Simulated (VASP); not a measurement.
Elastic constants (GPa) of a crystal from PBEsol GGA, VASP's PBE PAW potentials (set 64) (VASP 6.6.1):

```tsv
	xx	yy	zz	yz	xz	xy
xx	305.7	148.9	148.9	0.0	0.0	0.0
yy	148.9	305.7	148.9	0.0	0.0	0.0
zz	148.9	148.9	305.7	0.0	0.0	0.0
yz	0.0	0.0	0.0	91.6	0.0	0.0
xz	0.0	0.0	0.0	0.0	91.6	0.0
xy	0.0	0.0	0.0	0.0	0.0	91.6
```

Finite-difference elastic constants of metals are sensitive to mesh and smearing; shear constants can be off by tens of GPa.

**Question.** Work out the Voigt, Reuss and Hill moduli, Young's modulus and Poisson's ratio.

**Answer.** All eigenvalues are positive (smallest 91.6 GPa), so the crystal is stable. K_V = (C11+C22+C33+2(C12+C13+C23))/9 = (917.1 + 2×446.7)/9 = 201.2 GPa; G_V = (917.1 − 446.7 + 3×274.8)/15 = 86.3 GPa. From the compliances, K_R = 201.2 GPa and G_R = 85.8 GPa. Hill: K = 201.2 GPa, G = 86.1 GPa, E = 9KG/(3K+G) = 226.0 GPa, ν = (3K−2G)/(2(3K+G)) = 0.313. K/G = 2.34, above Pugh's 1.75; universal anisotropy A^U = 0.03.

**Question.** With a density of 11.71 g/cm³, what are the mean sound speeds?

**Answer.** v_l = √((K+4G/3)/ρ) = 5.19 km/s and v_t = √(G/ρ) = 2.71 km/s. The crystal is CeRh3 (space group Pm-3m), cubic.

The structure comes from a computed database's CeRh3 entry (Pm-3m); how it stands against other phases isn't given here. It was relaxed first. The run is not spin-polarised, so no magnetic state was tried. The electron count is odd and the run is not spin-polarised, which forces a metal.
